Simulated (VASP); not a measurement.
# ThSb (F-43m) in VASP: single point with PBE

Aim: the single point of ThSb with PBE.

Program: VASP 6.6.1. These are calculated values, not measurements. Logs are shortened: lines on timing, memory, paths and dates and some standing lists are left out, and cuts for length are marked.

## 1. The crystal as given

The structure is cubic, space group F-43m (No. 216). Conventional cell: a = 7.243 Å, b = 7.243 Å, c = 7.243 Å, α = 90.00°, β = 90.00°, γ = 90.00°. Th (site symmetry -43m) is surrounded by 4 Sb at 3.14 Å. Sb (site symmetry -43m) is surrounded by 4 Th at 3.14 Å.

The cell comes from a database or a generator and needn't be the stable form of this composition.

## 2. Single point, PBE, non-collinear spin, zero start, spin-orbit coupling

Input file INCAR:

```
SYSTEM = ThSb
ALGO = Normal
EDIFF = 1E-7
ENCUT = 520
GGA = PE
GGA_COMPAT = .False.
ISIF = 2
ISMEAR = 0
LASPH = .True.
LCHARG = .False.
LMAXMIX = 6
LNONCOLLINEAR = .True.
LORBIT = 11
LORBMOM = .True.
LREAL = .False.
LSORBIT = .True.
LWAVE = .False.
MAGMOM = 0 0 0 0 0 0
NBANDS = 29
NELM = 150
PREC = Accurate
SIGMA = 0.05
```

Input file KPOINTS:

```
k-points
0
Gamma
  8 8 8
  0 0 0
```

Input file POSCAR:

```
ThSb
1.0
    0.0000000000      3.6214262817      3.6214262817
    3.6214262817      0.0000000000      3.6214262817
    3.6214262817      3.6214262817      0.0000000000
Th Sb
1 1
Direct
    0.0000000000      0.0000000000      0.0000000000
    0.2500000000      0.2500000000      0.2500000000
```

Potentials or basis: VASP PAW PBE potentials, release 64 (Th, Sb).

Command:

```bash
$ cat potpaw_PBE.64/Th/POTCAR potpaw_PBE.64/Sb/POTCAR > POTCAR
$ mpirun -np 1 vasp_ncl > vasp.out
```

OUTCAR:

```text
SYSTEM = ThSb
   EDIFF = 1E-7
   ENCUT = 520
   GGA = PE
   ISIF = 2
   ISMEAR = 0
   LASPH = .True.
   LNONCOLLINEAR = .True.
   LORBIT = 11
   LREAL = .False.
   LSORBIT = .True.
   NELM = 150
   PREC = Accurate

 ion  position               nearest neighbor table
   1  0.000  0.000  0.000-   2 3.14   2 3.14   2 3.14   2 3.14
   2  0.250  0.250  0.250-   1 3.14   1 3.14   1 3.14   1 3.14

  LATTYP: Found a face centered cubic cell.
 ALAT       =     7.2428525634

  Lattice vectors:

 A1 = (   0.0000000000,   3.6214262817,   3.6214262817)
 A2 = (   3.6214262817,   0.0000000000,   3.6214262817)
 A3 = (   3.6214262817,   3.6214262817,   0.0000000000)

Analysis of symmetry for initial positions (statically):
=====================================================================
 Subroutine PRICEL returns:
 Original cell was already a primitive cell.

 Routine SETGRP: Setting up the symmetry group for a
 face centered cubic supercell.

 Subroutine GETGRP returns: Found 24 space group operations
 (whereof 24 operations were pure point group operations)
 out of a pool of 48 trial point group operations.

The static configuration has the point symmetry T_d .

Analysis of symmetry for dynamics (positions and initial velocities):
=====================================================================
 Subroutine PRICEL returns:
 Original cell was already a primitive cell.

 Routine SETGRP: Setting up the symmetry group for a
 face centered cubic supercell.

 Subroutine GETGRP returns: Found 24 space group operations
 (whereof 24 operations were pure point group operations)
 out of a pool of 48 trial point group operations.

The dynamic configuration has the point symmetry T_d .

Analysis of structural, dynamic, and magnetic symmetry:
=====================================================================
 Subroutine PRICEL returns:
 Original cell was already a primitive cell.

 Routine SETGRP: Setting up the symmetry group for a
 face centered cubic supercell.

 Subroutine GETGRP returns: Found 24 space group operations
 (whereof 24 operations were pure point group operations)
 out of a pool of 48 trial point group operations.

The overall configuration has the point symmetry T_d .

 Subroutine INISYM returns: Found 24 space group operations
 (whereof 24 operations are pure point group operations),
 and found     1 'primitive' translations

----------------------------------------------------------------------------------------

                                     Primitive cell

  volume of cell :      94.9880

  direct lattice vectors                    reciprocal lattice vectors
     0.000000000  3.621426282  3.621426282    -0.138067148  0.138067148  0.138067148
     3.621426282  0.000000000  3.621426282     0.138067148 -0.138067148  0.138067148
     3.621426282  3.621426282  0.000000000     0.138067148  0.138067148 -0.138067148

  length of vectors
     5.121470163  5.121470163  5.121470163     0.239139316  0.239139316  0.239139316

  position of ions in fractional coordinates (direct lattice)
     0.000000000  0.000000000  0.000000000
     0.250000000  0.250000000  0.250000000

  ion indices of the primitive-cell ions
   primitive index   ion index
                 1           1
                 2           2

----------------------------------------------------------------------------------------

 KPOINTS: k-points

Automatic generation of k-mesh.
 Grid dimensions read from file:
 generate k-points for:    8    8    8
[... 107 lines left out ...]

 number of electron      17.0000000 magnetization      -0.0000000     -0.0000000     -0.0000000

 Free energy of the ion-electron system (eV)
  ---------------------------------------------------
  ext. energy  EPLUGINS =         0.00000000
  ---------------------------------------------------
  free energy    TOTEN  =       -13.15803152 eV

  energy without entropy =      -13.15579255  energy(sigma->0) =      -13.15691204

 E-fermi :   4.1097     XC(G=0):  -8.2275

 val. band max:        4.0911252477   @ k =   0.3750  -0.2500   0.0000
 cond. band min:       4.1246106391   @ k =   0.1250   0.1250   0.0000
 fundamental gap:      0.0334853914
 Fermi energy:         4.1096723212

 k-point     1 :       0.0000    0.0000    0.0000
  band No.  band energies     occupation
      1     -36.9136      1.00000
      2     -36.9136      1.00000
      3     -19.2799      1.00000
      4     -19.2799      1.00000
      5     -12.7387      1.00000
      6     -12.7387      1.00000
[... 757 lines left out ...]
     28       5.2578      0.00000
     29       5.3485      0.00000

 [... further k-points ...]

------------------------ aborting loop because EDIFF is reached ----------------------------------------

  FORCE on cell =-STRESS in cart. coord.  units (eV):
  Direction    XX          YY          ZZ          XY          YZ          ZX
  --------------------------------------------------------------------------------------
  -------------------------------------------------------------------------------------
  Total       -1.5729052     -1.5729052     -1.5729052      0.0000000      0.0000000      0.0000000
  in kB      -26.5304240    -26.5304240    -26.5304240      0.0000000      0.0000000      0.0000000
  external PRESSURE =     -26.5304240 kB  Pullay stress =       0.0000000 kB

 VOLUME and BASIS-vectors are now :
 -----------------------------------------------------------------------------
  energy-cutoff  :      520.00
  volume of cell :       94.99
      direct lattice vectors                 reciprocal lattice vectors
     0.000000000  3.621426282  3.621426282    -0.138067148  0.138067148  0.138067148
     3.621426282  0.000000000  3.621426282     0.138067148 -0.138067148  0.138067148
     3.621426282  3.621426282  0.000000000     0.138067148  0.138067148 -0.138067148

 POSITION                                       TOTAL-FORCE (eV/Angst)
 -----------------------------------------------------------------------------------
      0.00000      0.00000      0.00000         0.000000      0.000000      0.000000
      1.81071      1.81071      1.81071        -0.000000     -0.000000     -0.000000
 -----------------------------------------------------------------------------------
    total drift:                               -0.000000     -0.000000     -0.000000

  FREE ENERGIE OF THE ION-ELECTRON SYSTEM (eV)
  ---------------------------------------------------
  free  energy   TOTEN  =       -13.1580315244 eV

  energy  without entropy=      -13.1557925495  energy(sigma->0) =      -13.15691204

 orbital moment (x)

 # of ion     p       d       f       tot
 ------------------------------------------------
  1         0.000  -0.000   0.000   0.000
  2         0.000   0.000   0.000   0.000
 ------------------------------------------------
            0.000  -0.000   0.000   0.000

 orbital moment (y)

 # of ion     p       d       f       tot
 ------------------------------------------------
  1         0.000  -0.000   0.000   0.000
  2         0.000  -0.000   0.000   0.000
 ------------------------------------------------
            0.000  -0.000   0.000   0.000

 orbital moment (z)

 # of ion     p       d       f       tot
 ------------------------------------------------
  1         0.000   0.000   0.000   0.000
  2         0.000  -0.000   0.000  -0.000
 ------------------------------------------------
            0.000   0.000   0.000   0.000

 Spin-Orbit-Coupling matrix elements

 Ion:    1  E_soc:     -2.8586512
 l=   1
     0.0000000    -0.4501850    -0.4501850
    -0.4501850     0.0000000    -0.4501850
    -0.4501850    -0.4501850     0.0000000
 l=   2
     0.0000000    -0.0057046     0.0000000    -0.0057046    -0.0159609
    -0.0057046     0.0000000    -0.0119707    -0.0057046    -0.0039902
     0.0000000    -0.0119707     0.0000000    -0.0119707     0.0000000
    -0.0057046    -0.0057046    -0.0119707     0.0000000    -0.0039902
    -0.0159609    -0.0039902     0.0000000    -0.0039902     0.0000000
 l=   3
     0.0000000    -0.0006958     0.0000000     0.0000000     0.0000000    -0.0004811    -0.0023701
    -0.0006958     0.0000000    -0.0011597     0.0000000    -0.0011597    -0.0018555    -0.0006958
     0.0000000    -0.0011597     0.0000000    -0.0015985    -0.0003658    -0.0006562     0.0000000
     0.0000000     0.0000000    -0.0015985     0.0000000    -0.0015985     0.0000000     0.0000000
     0.0000000    -0.0011597    -0.0003658    -0.0015985     0.0000000    -0.0006562     0.0000000
    -0.0004811    -0.0018555    -0.0006562     0.0000000    -0.0006562     0.0000000    -0.0004811
    -0.0023701    -0.0006958     0.0000000     0.0000000     0.0000000    -0.0004811     0.0000000

 Ion:    2  E_soc:     -0.1367831
 l=   1
     0.0000000    -0.0228878    -0.0228878
    -0.0228878     0.0000000    -0.0228878
    -0.0228878    -0.0228878     0.0000000
 l=   2
     0.0000000     0.0000473     0.0000000     0.0000473     0.0000433
     0.0000473     0.0000000     0.0000325     0.0000473     0.0000108
     0.0000000     0.0000325     0.0000000     0.0000325     0.0000000
     0.0000473     0.0000473     0.0000325     0.0000000     0.0000108
     0.0000433     0.0000108     0.0000000     0.0000108     0.0000000
 l=   3
     0.0000000     0.0000000     0.0000000     0.0000000     0.0000000     0.0000000     0.0000000
     0.0000000     0.0000000     0.0000000     0.0000000     0.0000000     0.0000000     0.0000000
     0.0000000     0.0000000     0.0000000     0.0000000     0.0000000     0.0000000     0.0000000
     0.0000000     0.0000000     0.0000000     0.0000000     0.0000000     0.0000000     0.0000000
     0.0000000     0.0000000     0.0000000     0.0000000     0.0000000     0.0000000     0.0000000
     0.0000000     0.0000000     0.0000000     0.0000000     0.0000000     0.0000000     0.0000000
     0.0000000     0.0000000     0.0000000     0.0000000     0.0000000     0.0000000     0.0000000

 total charge

# of ion       s       p       d       f       tot
--------------------------------------------------
    1        2.125   5.785   0.994   0.279   9.184
    2        1.120   1.411   0.018   0.000   2.549
--------------------------------------------------
tot          3.246   7.196   1.012   0.279  11.733

 magnetization (x)

# of ion       s       p       d       f       tot
--------------------------------------------------
    1       -0.000  -0.000  -0.000  -0.000  -0.000
    2       -0.000   0.000   0.000   0.000  -0.000
--------------------------------------------------
tot         -0.000  -0.000  -0.000  -0.000  -0.000

 magnetization (y)

# of ion       s       p       d       f       tot
--------------------------------------------------
    1       -0.000   0.000  -0.000   0.000  -0.000
    2       -0.000   0.000   0.000   0.000  -0.000
--------------------------------------------------
tot         -0.000   0.000  -0.000   0.000  -0.000

 magnetization (z)

# of ion       s       p       d       f       tot
--------------------------------------------------
    1        0.000   0.000  -0.000   0.000   0.000
    2        0.000  -0.000   0.000   0.000  -0.000
--------------------------------------------------
tot          0.000   0.000  -0.000   0.000   0.000
```

Run time: 6.7 min. Hardware: 1 thread of Intel Xeon Platinum 8488C (Sapphire Rapids), shared host; peak memory 0.59 GiB.

Results:

| Item | Value |
| --- | --- |
| Free energy | -13.1580 eV |
| Pressure | -2.7 GPa |
| Net moment | 0.00 μB per cell |
| Valence electrons inside the program's atomic spheres | Th 9.18; Sb 2.55 |

Moments on the atoms (μB; x, y, z):
```
Th  0.00 0.00 0.00
Sb  0.00 0.00 0.00
```
